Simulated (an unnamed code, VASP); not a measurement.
# Cross-check of ZnO (honeycomb ZnO, 1 layer) between VASP and the unnamed code

Wanted: the spread between two codes on one cell, functional and k mesh. The structure shown is the end of the unnamed-code relaxation below.

Method: plane waves, with VASP 6.6.1 beside it; PBE, in the unnamed code.

## Step 1: Set-up

The cell holds 2 atoms: 1 O and 1 Zn. Cell: a = 3.278 Å, b = 3.278 Å, c = 22.000 Å, α = 90.0°, β = 90.0°, γ = 120.0°. Vacuum lies along c.

## Step 2: unnamed code: relaxation, PBE

The unnamed code runs on its default PAW (the set named soft_2) files.

This run makes the geometry at which the two programs are then compared.

input.yaml reads:

```yaml
crystal:
  lattice:
    - [3.29, 0.0, 0.0]
    - [-1.645, 2.8492235785, 0.0]
    - [0.0, 0.0, 22.0]
  atoms:
    - { symbol: O, position: [0.6666666667, 0.3333333333, 0.5] }
    - { symbol: Zn, position: [0.3333333333, 0.6666666667, 0.5] }
kpoints:
  mp_grid: { grid: [12, 12, 1] }
hamiltonian:
  xc: pbe
scf:
  occupations: { method: fermi_dirac, width: 0.05 }
  convergence: { dr2_threshold: 1.0e-08 }
efield:
  axis: 3
  dipole_correction: true
  ramp_position: 0.97
  ramp_width: 0.04
relax:
  f_tol: 0.01
  cell: { fix: [c, alpha, beta] }
output:
  write_potential: true
  write_density: true
  volumetric_format: npy
```

Command:

```
$ dft run input.yaml --threads 4 --pin off --max-ram 8192MiB --backend cpu --events-out ev --progress --plain --runs-dir out
```

Numbers of over 12 decimals in the logs are rounded to 6 here.

The program printed:

```text
Warning: relax.cell: scf.convergence.dr2_threshold = 1e-8 eV is looser than the 2e-10 eV advised for a relaxation that steers and ends on the stress (1e-10 eV for each atom of the cell: 2). What an SCF threshold leaves in a stress goes as its square root, and in the free energy as the threshold itself, and one threshold admits the most on a small cell: [figures from the program's tests cut] Set scf.convergence.dr2_threshold to 2e-10 eV or tighter. The threshold is an SCF's pass mark: one that does not reach it within its budget of iterations ends unconverged, or closes short of it on a stop that the run arms, and scf.convergence.dr2_threshold's page says what that costs each kind of run
Engine: dft, aarch64-unknown-linux-gnu
Pseudopotentials: kind: paw
Pseudopotential: O, paw, valence charge 6, recommended cutoff 420 eV (normal), O.paw
Pseudopotential: Zn, paw, valence charge 12, recommended cutoff 420 eV (normal), Zn.paw
Functional definition: PBE
  parameter kappa = 0.804
  parameter beta = 0.066725
  exchange = pbe_x(kappa = kappa, mu = beta*pi^2/3)
  correlation = pbe_c(beta = beta)
Crystal: 2 atoms, lattice volume = 206.227 Å³
Basis set: ecut = 420 eV, 4093 PW (Γ), exchange–correlation on 48×48×300 points (8 copies of the dense FFT grid, shifted against one another)
Bands: 13, of which v1, the nominal top of the filled ones, is band 9 counted from 1 (8 counted from 0)
Symmetry: 6 space group operations
k-points: 19 of 144 (time reversal used)
Non-local potential: O, projectors of the file, l = 0: 2, l = 1: 2, l = 2: 1
Non-local potential: Zn, projectors of the file, l = 0: 2, l = 1: 2, l = 2: 3, l = 3: 1
PAW form: soft (Blöchl's): semilocal exchange-correlation on the pseudo side does not see the compensation charge
PAW one-centre angular grid: O, 110 points (default); XC on 64 Gauss nodes
PAW one-centre angular grid: Zn, 590 points (default); XC on 64 Gauss nodes
Initial density: superposition of atomic densities (neutral atoms: chi_scale 0, normalization atom), corrected by the library's trained network
Initial wavefunctions: pseudopotential atomic-orbital guess
Functional: x = pbe(κ = 0.804, μ = 0.219515), c = pbe(β = 0.066725)
SCF iter   1: F=—  HF=-3886.401214 eV  |F-HF|=—  |Δ(HF+E_count)|=         —  Δρ=1.74e-3  dr2=2.95e-3  ethr=1.77e-3  p=0.000 e·Å  D=1.23e-7 V/Å  ΔV_dip=-0.00 eV  dr2_dipole=4.91e-11  V_vac-E_F(+/−)=4.50/4.50 eV  ⟨swp⟩=6.2  Hψ=1596  notcnv=0
efield: sawtooth ramp at fractional position 0.9700 (set: `efield.ramp_position`, or a place that a band, a saddle search or an elastic batch's reference lends), width 0.0400; the density the first Hamiltonian is built on has a dipole p = 0.000 e·Å; the dipole correction subtracts the counter field D = 1.23e-7 V/Å, which shifts the + side's vacuum level by -0.00 eV against the − side's; the planar-averaged density in the ramp window peaks in size at 4.6e-6 e/Å³
preconditioner: auto → none  [insulator: Δε(μ)=1.660 eV  Ē_g=11.746 eV  σ=0.050 eV  W_gap=1.00  n_scr=12 (ndim 8)  ℏωp=11.0 eV  f_vac=0.823  D(μ)=0.00/eV (n_scr^D=0)  ε∞_Penn≈1.9]
SCF iter   2: F=—  HF=-3886.402174 eV  |F-HF|=—  |Δ(HF+E_count)|=   9.60e-4  Δρ=5.68e-4  dr2=4.32e-4  ethr=1.64e-5  p=0.000 e·Å  D=4.76e-6 V/Å  ΔV_dip=-0.00 eV  dr2_dipole=1.13e-10  V_vac-E_F(+/−)=4.43/4.43 eV  ⟨swp⟩=2.1  Hψ=617  notcnv=0
SCF iter   3: F=—  HF=-3886.402352 eV  |F-HF|=—  |Δ(HF+E_count)|=   1.78e-4  Δρ=4.08e-4  dr2=2.02e-4  ethr=2.40e-6  p=-0.000 e·Å  D=-7.52e-7 V/Å  ΔV_dip=0.00 eV  dr2_dipole=4.98e-12  V_vac-E_F(+/−)=4.41/4.41 eV  ⟨swp⟩=2.0  Hψ=466  notcnv=0
SCF iter   4: F=—  HF=-3886.402590 eV  |F-HF|=—  |Δ(HF+E_count)|=   2.38e-4  Δρ=2.48e-4  dr2=6.72e-5  ethr=1.12e-6  p=-0.000 e·Å  D=-2.27e-7 V/Å  ΔV_dip=0.00 eV  dr2_dipole=2.67e-12  V_vac-E_F(+/−)=4.40/4.40 eV  ⟨swp⟩=2.3  Hψ=423  notcnv=0
SCF iter   5: F=—  HF=-3886.402682 eV  |F-HF|=—  |Δ(HF+E_count)|=   9.15e-5  Δρ=6.30e-5  dr2=5.63e-6  ethr=3.73e-7  p=-0.000 e·Å  D=-1.45e-9 V/Å  ΔV_dip=0.00 eV  dr2_dipole=1.34e-12  V_vac-E_F(+/−)=4.39/4.39 eV  ⟨swp⟩=2.9  Hψ=461  notcnv=0
SCF iter   6: F=—  HF=-3886.402681 eV  |F-HF|=—  |Δ(HF+E_count)|=   1.19e-6  Δρ=8.37e-6  dr2=1.07e-7  ethr=3.13e-8  p=0.000 e·Å  D=1.11e-6 V/Å  ΔV_dip=-0.00 eV  dr2_dipole=2.40e-12  V_vac-E_F(+/−)=4.38/4.38 eV  ⟨swp⟩=2.3  Hψ=479  notcnv=0
SCF iter   7: F=-3886.402681 eV  HF=-3886.402681 eV  |F-HF|=1.02e-8  |Δ(HF+E_count)|=   8.58e-7  Δρ=2.17e-6  dr2=7.93e-9  ethr=5.56e-11  p=-0.000 e·Å  D=-6.76e-7 V/Å  ΔV_dip=0.00 eV  dr2_dipole=6.46e-12  V_vac-E_F(+/−)=4.38/4.38 eV  ⟨swp⟩=6.2  Hψ=1575  notcnv=0
SCF 1 converged in 7 iterations: F = -3886.402681 eV  dr2 = 7.93e-9
[...]
preconditioner: auto → none  [insulator: Δε(μ)=1.663 eV  Ē_g=11.901 eV  σ=0.050 eV  W_gap=1.00  n_scr=12 (ndim 8)  ℏωp=11.0 eV  f_vac=0.818  D(μ)=0.00/eV (n_scr^D=0)  ε∞_Penn≈1.9]
SCF iter   2: F=—  HF=-3886.403790 eV  |F-HF|=—  |Δ(HF+E_count)|=   8.85e-6  Δρ=2.26e-4  dr2=8.31e-5  ethr=7.04e-7  p=0.000 e·Å  D=1.68e-6 V/Å  ΔV_dip=-0.00 eV  dr2_dipole=2.90e-12  V_vac-E_F(+/−)=4.36/4.36 eV  ⟨swp⟩=2.0  Hψ=418  notcnv=0
SCF iter   3: F=—  HF=-3886.403795 eV  |F-HF|=—  |Δ(HF+E_count)|=   5.27e-6  Δρ=3.50e-5  dr2=1.19e-6  ethr=4.62e-7  p=0.000 e·Å  D=9.58e-7 V/Å  ΔV_dip=-0.00 eV  dr2_dipole=7.95e-15  V_vac-E_F(+/−)=4.36/4.36 eV  ⟨swp⟩=2.2  Hψ=378  notcnv=0
SCF iter   4: F=—  HF=-3886.403778 eV  |F-HF|=—  |Δ(HF+E_count)|=   1.76e-5  Δρ=1.26e-5  dr2=2.20e-7  ethr=6.63e-9  p=0.000 e·Å  D=6.02e-7 V/Å  ΔV_dip=-0.00 eV  dr2_dipole=5.88e-13  V_vac-E_F(+/−)=4.36/4.36 eV  ⟨swp⟩=2.0  Hψ=401  notcnv=0
SCF iter   5: F=-3886.403778 eV  HF=-3886.403778 eV  |F-HF|=1.04e-9  |Δ(HF+E_count)|=   1.32e-7  Δρ=2.17e-6  dr2=5.32e-9  ethr=5.56e-11  p=0.000 e·Å  D=9.46e-7 V/Å  ΔV_dip=-0.00 eV  dr2_dipole=1.19e-16  V_vac-E_F(+/−)=4.36/4.36 eV  ⟨swp⟩=6.5  Hψ=1580  notcnv=0
SCF 2 converged in 5 iterations: F = -3886.403778 eV  dr2 = 5.32e-9
relax step   2: F+E_penalty+E_count = -3886.40377779 eV  Δ(F+E_penalty+E_count) = -1.096e-3 eV  max|allowed force component| = 5.189e-6 eV/Å  Δτ_max = 0.0000 Å  P = -0.094 GPa  Ω = 205.571 Å³  energy of the carried Pulay correction = +3.012e-4 eV  fix = [c, alpha, beta]  reactions: c +0.001 GPa  (5 SCF iters, accepted)
[...]
relax step   3: F+E_penalty+E_count = -3886.40457632 eV  Δ(F+E_penalty+E_count) = -7.985e-4 eV  max|allowed force component| = 5.587e-6 eV/Å  Δτ_max = 0.0000 Å  P = +0.003 GPa  Ω = 204.681 Å³  energy of the carried Pulay correction = +7.110e-4 eV  fix = [c, alpha, beta]  reactions: c +0.003 GPa  (5 SCF iters, accepted)
[...]
relax step   4: F+E_penalty+E_count = -3886.40387036 eV  Δ(F+E_penalty+E_count) = +7.060e-4 eV  max|allowed force component| = 5.670e-6 eV/Å  Δτ_max = 0.0000 Å  P = -0.003 GPa  Ω = 204.681 Å³  fix = [c, alpha, beta]  reactions: c +0.000 GPa  stress off target by 4.02e-3 GPa on what of the cell is left free  SCF on the basis re-selected at this cell (its energy is not comparable with the rows above)  (4 SCF iters)
basis re-selected at this cell: Δ(F+E_penalty+E_count) = +7.060e-4 eV, ΔP = -0.005 GPa vs the last step (what re-selecting the basis moved, of the pressure what is left beyond the Pulay correction that the steps carried, after the strain that the cell walked since its last selection, with what the two solves' SCF thresholds leave and, on support functions, any second-order correction that the steps lacked; it is no m [...]
SCF converged after 4 iterations
Free energy (F): -3886.403870 eV
Harris-Foulkes:  -3886.403870 eV  (|F-HF|=4.82e-10)
Internal energy: -3886.403870 eV  (E = F + TS)
E sigma→0 (E₀):  -3886.403870 eV
Fermi energy:    -2.899582 eV
Dipole field:    D = -0.000000 V/Å  (p = -0.000000 e·Å, saw-weighted, corrected)
Work function:   Φ+ = 4.3372 eV   Φ− = 4.3372 eV
Levels:          The Fermi level and band energies are counted from a zero that moves with the ramp; work functions are not
--- Per-component energies (eV) ---
  E_band       = -165.525931
  E_kinetic    = 304.161955
  E_local      = -12007.692502  (includes V_loc(G=0)·N_el)
  E_nonlocal   = 665.902586
  E_hartree    = 5726.327505
  E_xc         = -209.286702
  E_vxc        = -143.846106  (∫ρ·V_xc dr)
  E_paw        = -1988.488697  (= ΣΔE_a)
  E_vpaw       = -436.708263  (= ΣTr[D̂ρ^β])
  E_aug_tail   = 0.002113  (compensation charges beyond the density's cutoff)
  E_efield     = 0.000000  (sawtooth field / dipole correction)
  E_vefield    = 0.000000  (∫n·V_field dr)
  E_ewald      = 3622.669873
  E_smearing   = -0.000000  (= −TS)
  E_closure    = -0.000000  (closes the sum)
  Σ components = -3886.403870   (vs F -3886.403870, Δ=0.00e0)
--- Forces (eV/Å), atoms counted from 1 ---
  atom   1  O      0.00000000     0.00000000    -0.00000575
  atom   2  Zn     0.00000000    -0.00000000     0.00000559
  max |Σ_I F_I| component: 1.57e-7 eV/Å
--- Stress (GPa, compression-positive) ---
       -0.004019       0.000000       0.000000
        0.000000      -0.004019      -0.000000
        0.000000      -0.000000       0.000203
  P = ⅓ Tr σ = -0.0026 GPa (-0.026 kbar)
--- Band table (eV; the first three rows and the last of 19) ---
  k-point 0: bands = [... 5 lower, -8.5185, -6.2949, -3.7512, -3.7512, -2.0949, 0.6972, 1.3396, 1.8394]
  k-point 1: bands = [... 5 lower, -8.5212, -6.1778, -4.1511, -3.8704, -1.6994, 0.7840, 1.4766, 1.9792]
  k-point 2: bands = [... 5 lower, -8.5203, -5.8721, -4.9260, -4.1956, -0.9287, 1.0321, 1.8821, 2.3936]
  k-point 18: bands = [... 5 lower, -7.8718, -7.4946, -7.4139, -4.4904, 3.0622, 3.5264, 5.1921, 5.8531]
--- Relaxed structure (3 steps of the walk, 3 accepted, 1 SCFs on fresh bases) ---
  F+E_penalty+E_count = -3886.40387036 eV   max|allowed force component| = 5.670e-6 eV/Å   (the final SCF, on the basis selected at the relaxed cell)
  cell:  # Å, volume = 204.6814 Å³
    - [3.277650, 0.0, 0]
    - [-1.638825, 2.838528, 0]
    - [0, 0, 22.0]
  atoms:
    - { symbol: O, position: [0.666667, 0.333333, 0.500000] }
    - { symbol: Zn, position: [0.333333, 0.666667, 0.500000] }
```

Elapsed: 4.7 s, on 4 threads of Arm Neoverse V1, shared host; peak memory 0.45 GiB.

## Step 3: VASP: single point, PBE

The same cell, functional, mesh and smearing now go to VASP, with its own data sets.

Lines of VASP's logs that name or quote its potential files are left out.

INCAR reads:

```
SYSTEM = ZnO
PREC = Accurate
ENCUT = 600
EDIFF = 1E-06
NELM = 120
ISMEAR = -1
SIGMA = 0.05
LREAL = .FALSE.
ALGO = Normal
GGA = PE
NBANDS = 15
LORBIT = 11
LWAVE = .FALSE.
LCHARG = .FALSE.
ISIF = 2
LDIPOL = .TRUE.
IDIPOL = 3
DIPOL = 0.5 0.5 0.5
LVHAR = .TRUE.
LASPH = .TRUE.
GGA_COMPAT = .FALSE.
EFERMI = MIDGAP
NELMDL = -8
```

POSCAR reads:

```
ZnO
1.0
    3.2776499188      0.0000000000      0.0000000000
   -1.6388249594      2.8385280944      0.0000000000
    0.0000000000      0.0000000000     22.0000000000
O Zn
1 1
Direct
    0.6666666667      0.3333333333      0.5000000463
    0.3333333333      0.6666666667      0.4999999537
```

KPOINTS reads:

```
Automatic mesh
0
Gamma
12 12 1
0 0 0
```

PAW data sets: O and Zn (PBE family, release 64).

Command:

```
$ mpirun -np 1 vasp_std
```

The program printed:

```text
[banner, memory and clock lines left out]
running    1 mpi-ranks, on    1 nodes
 distrk:  each k-point on    1 cores,    1 groups
 distr:  one band on    1 cores,    1 groups

 POSCAR found type information on POSCAR O Zn
 POSCAR found :  2 types and       2 ions
 LDA part: xc-table for (Slater+PW92), standard interpolation
 POSCAR, INCAR and KPOINTS ok, starting setup
 FFT: planning ... GRIDC
 FFT: planning ... GRID_SOFT
 FFT: planning ... GRID
 WAVECAR not read
 entering main loop
       N       E                     dE             d eps       ncg     rms          rms(c)
DAV:   1     0.124293532921E+03    0.12429E+03   -0.74035E+03   570   0.101E+03
DAV:   2     0.103441024661E+02   -0.11395E+03   -0.10547E+03   718   0.220E+02
DAV:   3    -0.101581439520E+02   -0.20502E+02   -0.20354E+02   652   0.936E+01
DAV:   4    -0.106159384664E+02   -0.45779E+00   -0.45751E+00   633   0.168E+01
DAV:   5    -0.106190895304E+02   -0.31511E-02   -0.31508E-02   745   0.134E+00
DAV:   6    -0.106191171834E+02   -0.27653E-04   -0.27653E-04   654   0.129E-01
DAV:   7    -0.106191175898E+02   -0.40638E-06   -0.40641E-06   714   0.154E-02
DAV:   8    -0.106191175986E+02   -0.88785E-08   -0.88344E-08   537   0.267E-03    0.114E+01
DAV:   9    -0.845696994303E+01    0.21621E+01   -0.71947E+00   854   0.626E+01    0.660E+00
DAV:  10    -0.852070516907E+01   -0.63735E-01   -0.13969E+00   584   0.133E+01    0.393E+00
DAV:  11    -0.851774717956E+01    0.29580E-02   -0.45827E-01   710   0.668E+00    0.130E+00
DAV:  12    -0.847983376516E+01    0.37913E-01   -0.12600E-01   925   0.561E+00    0.180E-01
DAV:  13    -0.848162870927E+01   -0.17949E-02   -0.20081E-02   647   0.101E+00    0.134E-01
DAV:  14    -0.848102738875E+01    0.60132E-03   -0.73787E-04   832   0.293E-01    0.396E-02
[...]
DAV:  18    -0.848131257228E+01   -0.44293E-03   -0.47604E-05   605   0.456E-02    0.618E-03
DAV:  19    -0.848143242164E+01   -0.11985E-03   -0.16101E-05   621   0.656E-02    0.116E-02
DAV:  20    -0.848156287532E+01   -0.13045E-03   -0.26016E-05   694   0.607E-02    0.409E-03
DAV:  21    -0.848157565316E+01   -0.12778E-04   -0.20892E-06   638   0.231E-02    0.252E-03
DAV:  22    -0.848158836555E+01   -0.12712E-04   -0.10692E-06   566   0.708E-03    0.308E-04
DAV:  23    -0.848159221325E+01   -0.38477E-05   -0.13693E-07   530   0.223E-03    0.308E-04
DAV:  24    -0.848159326563E+01   -0.10524E-05   -0.38618E-08   502   0.114E-03    0.273E-04
DAV:  25    -0.848159366222E+01   -0.39658E-06   -0.14460E-08   474   0.647E-04
   1 F= -.84815937E+01 E0= -.84815937E+01  d E =-.250379E-08
```

From OUTCAR (step 3):

```text
ion  position               nearest neighbor table
   1  0.667  0.333  0.500-   2 1.89   2 1.89   2 1.89
   2  0.333  0.667  0.500-   1 1.89   1 1.89   1 1.89

  LATTYP: Found a hexagonal cell.
 ALAT       =     3.2776499188
 C/A-ratio  =     6.7121262322

 Subroutine GETGRP returns: Found 12 space group operations
 (whereof 12 operations were pure point group operations)

The static configuration has the point symmetry D_3h.

 Found     19 irreducible k-points:

   k-points           NKPTS =     19   k-points in BZ     NKDIM =     19   number of bands    NBANDS=     15

   dimension x,y,z NGX =    28 NGY =   28 NGZ =  180
   dimension x,y,z NGXF=    56 NGYF=   56 NGZF=  360

   ENCUT  =  600.0 eV  44.10 Ry    6.64 a.u.   6.55  6.55 43.94*2*pi/ulx,y,z

   NELECT =      18.0000    total number of electrons

 k-points in reciprocal lattice and weights: Automatic mesh
   0.00000000  0.00000000  0.00000000       0.007
   0.08333333 -0.00000000  0.00000000       0.042
   0.16666667  0.00000000  0.00000000       0.042
   0.25000000 -0.00000000  0.00000000       0.042
   0.33333333 -0.00000000  0.00000000       0.042
   0.41666667 -0.00000000  0.00000000       0.042
   0.50000000 -0.00000000  0.00000000       0.021
   0.08333333  0.08333333  0.00000000       0.042
   0.16666667  0.08333333  0.00000000       0.083
[...]
0.33333333  0.25000000  0.00000000       0.083
   0.33333333  0.33333333  0.00000000       0.014

 dipolmoment           0.000000      0.000000     -0.000001 electrons x Angstroem

 average (electrostatic) potential at core
       1 -78.6357       2 -41.7947

 E-fermi :  -3.6061

 k-point     1 :       0.0000    0.0000    0.0000
  band No.  band energies     occupation
    ...
      5      -9.2111      2.00000
      6      -9.2111      2.00000
      7      -6.9982      2.00000
      8      -4.4584      2.00000
      9      -4.4584      2.00000
     10      -2.8003      0.00000
     11       0.0008      0.00000
     12       0.6567      0.00000
     13       1.1515      0.00000
     14       1.2949      0.00000
    ...

 k-point     2 :       0.0833   -0.0000    0.0000
  band No.  band energies     occupation
    ...
      5      -9.2401      2.00000
      6      -9.2139      2.00000
      7      -6.8808      2.00000
      8      -4.8586      2.00000
      9      -4.5772      2.00000
     10      -2.4034      0.00000
     11       0.0871      0.00000
     12       0.7938      0.00000
     13       1.2915      0.00000
     14       1.4102      0.00000
    ...

 k-point     3 :       0.1667    0.0000    0.0000
  band No.  band energies     occupation
    ...
      5      -9.2214      2.00000
      6      -9.2142      2.00000
      7      -6.5744      2.00000
      8      -5.6329      2.00000
      9      -4.9013      2.00000
     10      -1.6308      0.00000
     11       0.3337      0.00000
     12       1.1997      0.00000
     13       1.7063      0.00000
     14       1.7568      0.00000
    ...

  Total        0.2134114      0.2134114     -0.0469688      0.0000000      0.0000000      0.0000000
  in kB        1.6705124      1.6705124     -0.3676559      0.0000000      0.0000000      0.0000000
  external PRESSURE =       0.9911230 kB  Pullay stress =       0.0000000 kB

  energy-cutoff  :      600.00
  volume of cell :      204.68
      direct lattice vectors                 reciprocal lattice vectors
     3.277649919  0.000000000  0.000000000     0.305096647  0.176147631  0.000000000
    -1.638824959  2.838528094  0.000000000     0.000000000  0.352295262  0.000000000
     0.000000000  0.000000000 22.000000000     0.000000000  0.000000000  0.045454545

 POSITION                                       TOTAL-FORCE (eV/Angst)
 -----------------------------------------------------------------------------------
      1.63882      0.94618     11.00000        -0.000000      0.000000      0.000000
     -0.00000      1.89235     11.00000         0.000000     -0.000000      0.000000
 -----------------------------------------------------------------------------------
    total drift:                               -0.000003      0.000002     -0.001355

  FREE ENERGIE OF THE ION-ELECTRON SYSTEM (eV)
  ---------------------------------------------------
  free  energy   TOTEN  =        -8.4815936622 eV

  energy  without entropy=       -8.4815936597  energy(sigma->0) =       -8.48159366

 vacuum level on the upper side and lower side of the slab         0.736         0.736

 total charge
# of ion       s       p       d       tot
------------------------------------------
    1        1.540   3.456   0.000   4.996
    2        0.501   0.481   9.880  10.861
--------------------------------------------------
tot          2.041   3.937   9.880  15.857

[... 3 further parts left out ...]
```

The gap is read on the k-mesh alone, so it is an upper bound where the band edges lie off the mesh.

## Step 4: Differences

Known differences besides the potentials themselves: the cutoff is 420 eV in the unnamed code and 600 eV in VASP; the unnamed code's pressure holds a Pulay correction, VASP's none. Total energies have different zeros and are not compared.

Both answers:

```tsv
quantity	unnamed code	VASP	difference
pressure (GPa)	0.00	0.10	-0.10
gap on the k mesh (eV)	1.656	1.658	-0.002
```

A gap on the mesh is an upper bound, since the band edges may lie between its points. Where the cell holds vacuum, a pressure given here is an average over it and none of the material.

## Step 5: What came out

```yaml
difference_in_gap_on_the_k_mesh_single_point_pbe: -0.0018 eV
```

The difference in gap on the k mesh is -0.0018 eV (single point, PBE), within the 0.08 eV picked in this series as the mark of a large difference. Such differences can come from data sets, numerical settings and the points named under the comparisons, not from the functional's error against experiment.

[Lines on the potential files, build, host, timing and source positions are cut from VASP's logs without a mark.]

[Logs are printed without paths, hosts, clocks, repeated set-up lines and the standing remarks that a program may print on its own settings, such as how far it seeks lower states.]

[Hosts, paths, dates, database ids (printed as entryN), source tags and the programs' standing remarks are cut or masked in the printed files.]

[VASP runs that did not converge can be left out without a line of their own.]
